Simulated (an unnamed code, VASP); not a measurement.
# Cross-check of Si33O64 (start site: Si_i (4-fold void)) between VASP and the unnamed code, part 2 of 2

Aim: how closely do two programs agree when they are given the same cell, functional and k mesh? Of the first pair: The structure shown is the start of the unnamed-code relaxation below; VASP solves that cell, so the two are compared at the walk's first step.

VASP 6.6.1 and the unnamed code.

So far. Step 3 (VASP: single point, r2SCAN, start cell, pair 1): The run ends at a pressure of 3.52 GPa, with forces up to 11 eV/Å.

**5. The unnamed code: relaxation, r2SCAN**

This run makes the geometry at which the two programs are then compared.

The structure compared here is the end of the unnamed-code relaxation.

This is the run of step 2 again, met here at its other cell.

**6. VASP: single point, r2SCAN, relaxed atoms in a fixed cell, pair 2**

The same cell, functional and mesh now go to VASP, with its own data sets.

Contents of INCAR:

```
SYSTEM = Si33O64
PREC = Accurate
ENCUT = 580
EDIFF = 1E-06
NELM = 120
ISMEAR = 0
SIGMA = 0.01
LREAL = Auto
ALGO = Normal
METAGGA = R2SCAN
LASPH = .TRUE.
NELECT = 514
NBANDS = 328
LORBIT = 11
LWAVE = .FALSE.
LCHARG = .FALSE.
ISIF = 2
ISYM = 0
GGA_COMPAT = .FALSE.
EFERMI = MIDGAP
LMIXTAU = .TRUE.
NCORE = 2
```

Contents of POSCAR:

```
Si33O64
1.0
    0.0000000000      8.3695907200      5.3368095000
    8.3695907200      0.0000000000      5.3368095000
    8.3695907200      8.3695907200      0.0000000000
Si O
33 64
Direct
    0.0006540246      0.0002438741      0.9972958000
    0.2501413974      0.2463117796      0.2521045908
[... 3 atom lines left out ...]
    0.2484189677      0.2480206362      0.7494935530
[... 1 atom line left out ...]
    0.3698341011      0.3676885092      0.8802711821
[... 2 atom lines left out ...]
    0.1253898986      0.6232804182      0.1247233233
[... 1 atom line left out ...]
    0.0114275631      0.4931343108      0.4976298616
[... 3 atom lines left out ...]
    0.4988273540      0.9975373265      0.0015852529
[... 2 atom lines left out ...]
    0.8833644819      0.3653132412      0.3753235291
[... 1 atom line left out ...]
    0.7555068771      0.2372230052      0.7535403229
    0.6253932275      0.1232919596      0.6247086135
[... 2 atom lines left out ...]
    0.7539940733      0.7595291551      0.2339190593
[... 1 atom line left out ...]
    0.8810054218      0.8788376303      0.3691442008
    0.4891222871      0.4946566557      0.4987390709
[... 1 atom line left out ...]
    0.5790858457      0.6696245397      0.6998783470
[... 1 atom line left out ...]
    0.6717286493      0.5769297789      0.5494971447
[... 3 atom lines left out ...]
    0.2487695728      0.2459461299      0.0991261270
    0.0300643131      0.2186197327      0.3753101726
[... 4 atom lines left out ...]
    0.2480568228      0.2466676548      0.9042262891
[... 3 atom lines left out ...]
    0.2731947334      0.4692631182      0.6230597145
[... 1 atom line left out ...]
    0.4697659442      0.2734717165      0.6220728056
    0.9966216151      0.4981815265      0.1557308933
[... 1 atom line left out ...]
    0.0033286756      0.4972613231      0.3459814679
[... 1 atom line left out ...]
    0.0302605020      0.7183962402      0.3747815155
[... 3 atom lines left out ...]
    0.9983573193      0.4994147601      0.6519843704
[... 2 atom lines left out ...]
    0.2524030552      0.7471495297      0.5974501396
[... 2 atom lines left out ...]
    0.2205417696      0.5281862737      0.8746512381
    0.4571608346      0.7915150313      0.6328776112
[... 1 atom line left out ...]
    0.7504740946      0.2520747148      0.4018540647
[... 6 atom lines left out ...]
    0.4994500574      0.0011781661      0.6515389788
    0.7492638274      0.2503439171      0.9010697931
    0.5002877171      0.9944879299      0.8475745592
    0.7513334124      0.2453812551      0.5978927290
    0.5302816180      0.2183905358      0.8747839581
    0.7935933141      0.4550673199      0.6165756768
    0.7220328403      0.0212501238      0.8782726166
    0.9781338514      0.2704719403      0.6259708126
[... 1 atom line left out ...]
    0.7727381755      0.7632471293      0.3727931191
    0.5035751182      0.4980942814      0.3446576972
    0.7505632437      0.7450600267      0.0977214729
    0.5295278375      0.7191458099      0.3753116886
[... 1 atom line left out ...]
    0.7186511854      0.5301133266      0.3937633492
    0.9751650006      0.7788605203      0.1167891509
    0.4854328669      0.4758185759      0.6600842254
[... 1 atom line left out ...]
    0.4781345489      0.4833118989      0.8765861600
    0.7653758697      0.7706906570      0.5893498852
[... 1 atom line left out ...]
    0.7810185451      0.9730986703      0.6273213587
    0.7212693147      0.5274082000      0.8741101862
    0.9775786729      0.7772821227      0.6263771551
```

Contents of KPOINTS:

```
Points of the shifted mesh
1
Reciprocal
 0.2500000000  0.2500000000  0.2500000000 1
```

PAW data sets: Si and O (PBE family, release 64).

Command:

```console
$ mpirun -np 8 vasp_std
```

The program printed:

```text
[banner, memory and clock lines left out]
running    8 mpi-ranks, on    1 nodes
[...]
[... a notice as in an earlier step ...]

 LDA part: xc-table for (None), standard interpolation
 POSCAR, INCAR and KPOINTS ok, starting setup
[...]
entering main loop
       N       E                     dE             d eps       ncg     rms          rms(c)
DAV:   1     0.281808497484E+04    0.28181E+04   -0.31578E+05   656   0.173E+03
DAV:   2    -0.990655805989E+03   -0.38087E+04   -0.37207E+04   776   0.372E+02
DAV:   3    -0.118486902098E+04   -0.19421E+03   -0.19296E+03   800   0.845E+01
DAV:   4    -0.118723683725E+04   -0.23678E+01   -0.23585E+01   776   0.102E+01
DAV:   5    -0.118727242435E+04   -0.35587E-01   -0.35530E-01   776   0.113E+00BRMIX: very serious problems
 the old and the new charge density differ
 old charge density:   516.00000 new  514.00000
    0.732E+01
DAV:   6    -0.103411998848E+04    0.15315E+03   -0.18474E+02   744   0.225E+01    0.398E+01
DAV:   7    -0.959464848755E+03    0.74655E+02   -0.27359E+01   728   0.129E+01    0.139E+01
DAV:   8    -0.100485013049E+04   -0.45385E+02   -0.23706E+01   744   0.964E+00    0.789E+00
DAV:   9    -0.957354715225E+03    0.47495E+02   -0.14800E+01   696   0.756E+00    0.240E+00
[...]
DAV:  19    -0.963099679007E+03    0.17583E-04   -0.10687E-05   736   0.959E-03    0.284E-03
DAV:  20    -0.963099697543E+03   -0.18536E-04   -0.77296E-06   688   0.923E-03    0.957E-04
DAV:  21    -0.963099697071E+03    0.47132E-06   -0.63650E-07   424   0.255E-03
   1 F= -.96309970E+03 E0= -.96309970E+03  d E =0.000000E+00
```

Parts of OUTCAR (step 6):

```text
  Total        9.4907475      4.1565313     17.0266004     -8.1288024     -0.1758894     -0.2446401
  in kB       20.3371862      8.9067958     36.4853391    -17.4187510     -0.3769034     -0.5242254
  external PRESSURE =      21.9097737 kB  Pullay stress =       0.0000000 kB

 POSITION                                       TOTAL-FORCE (eV/Angst)
 -----------------------------------------------------------------------------------
      8.34900      8.35243      0.00479         0.008057      0.007196      0.012029
      4.17154      4.20359      2.64948        -0.006750     -0.005645     -0.003030
      2.07570      2.09333      1.32717        -0.001427     -0.002961      0.002889
      6.26032      6.27762      3.97855         0.001516      0.003524      0.029928
     12.54130      4.20384      5.34176        -0.005107     -0.007413      0.002967
      8.34879      8.35212      2.64940         0.007501      0.007692     -0.009470
      6.26043      6.27787      1.32709        -0.000549      0.002143      0.002911
     10.44491     10.46287      3.93602         0.001189     -0.003069      0.050358
      4.15847      8.36802      7.98593         0.008465     -0.008852      0.007187
      8.36235      4.18811      5.34199        -0.008775      0.007584     -0.005628
      6.26049      2.09335      3.99551        -0.003094     -0.001852      0.008278
     10.45708      6.27796      6.66394         0.016397     -0.008862      0.003129
      8.29229      4.26060      2.69275         0.011742      0.002920     -0.014910
     12.59806      8.29554      5.29816        -0.007168      0.001433      0.013836
[...]
-----------------------------------------------------------------------------------
    total drift:                                0.028521     -0.013560      0.029515

  FREE ENERGIE OF THE ION-ELECTRON SYSTEM (eV)
  ---------------------------------------------------
  free  energy   TOTEN  =      -963.0996970714 eV

  energy  without entropy=     -963.0996970714  energy(sigma->0) =     -963.09969707

[... 1 part as in an earlier step ...]

[... 2 further parts left out ...]
[key lines of the parts left out:]
E-fermi :  12.4370
```

The run ends at a pressure of 2.19 GPa, with forces up to 0.13 eV/Å.

**7. Side by side**

Compared:

```csv
quantity,unnamed code,VASP,difference
gap on the k mesh (eV),4.954,4.931,+0.022
```

The largest component of a force difference here is 115 meV/Å. A gap on the mesh is an upper bound, since the band edges may lie between its points. The cell carries a charge of +2 e against a uniform background, so its pressure also hangs on how the neutralising background is counted, and in a defect's cell a gap may be the spacing between its levels.

**8. What came out**

```
r.m.s. force difference (single point, r2SCAN, start cell, pair 1)                    : 1.2 % of the r.m.s. force
r.m.s. force difference (single point, r2SCAN, relaxed atoms in a fixed cell, pair 2) : 18 meV/Å
```

**Reading.** The r.m.s. force difference is 18 meV/Å (single point, r2SCAN, relaxed atoms in a fixed cell, pair 2), beyond the 12 meV/Å picked in this series as the mark of a large difference. What causes the difference of the single point, r2SCAN, relaxed atoms in a fixed cell, pair 2 pair stays open here. Such differences can come from data sets, numerical settings and the points named under the comparisons, not from the functional's error against experiment.

[Lines on the potential files, build, host, timing and source positions are cut from VASP's logs without a mark.]

[Logs are printed without paths, hosts, clocks, repeated set-up lines and the standing remarks that a program may print on its own settings, such as how far it seeks lower states.]

[Hosts, paths, dates, database ids (printed as entryN), source tags and the programs' standing remarks are cut or masked in the printed files.]

[VASP runs that did not converge can be left out without a line of their own.]
